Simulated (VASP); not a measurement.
Input:

```
ZnP2Si
1.0
   -2.48499     2.48499     4.85747
    2.48499    -2.48499     4.85747
    2.48499     2.48499    -4.85747
Zn Si P
2 2 4
Direct
  0.00000   0.00000   0.00000
  0.75000   0.25000   0.50000
  0.50000   0.50000   0.00000
  0.25000   0.75000   0.50000
  0.87500   0.86625   0.49125
  0.13375   0.62500   0.00875
  0.37500   0.38375   0.50875
  0.61625   0.12500   0.99125
```

Method: LDA (Ceperley-Alder, Perdew-Zunger), VASP's LDA PAW potentials (set 64) (plane waves; VASP 6.6.1). Run with 500 eV cut-off, 6×6×6 Γ-centred mesh, Gaussian smearing of 0.050 eV, potentials Zn Si P.

Energy and stress use the plane-wave basis of the starting cell.

Problem. The ions, cell shape and volume at an external pressure of 45.0 GPa are relaxed. What does this cell relax into?

Solution. 
```
ZnP2Si
1.0
   -2.43442     2.43442     4.75560
    2.43442    -2.43442     4.75560
    2.43442     2.43442    -4.75560
Zn Si P
2 2 4
Cartesian
  0.00000   0.00000   0.00000
  0.00000   2.43442   2.37780
  0.00000   0.00000   4.75560
  2.43442   0.00000   2.37780
  1.18098   1.21721   5.94450
  1.21721  -1.18098   3.56670
  1.25344   1.21721   1.18890
  1.21721   3.61540  -1.18890
```
Space group I-42d (122), at a tolerance of 0.03 Å.

Problem. How do energy and volume change from the first to the last step?

Solution. The energy (σ→0) changes by +210.1 meV/atom and the volume by -6.0 %, in 9 ionic steps.

The compound is ZnSiP2 in the chalcopyrite structure. This run relaxes it under an external pressure of 45 GPa. Symmetry was kept, so distortions that lower it aren't found.
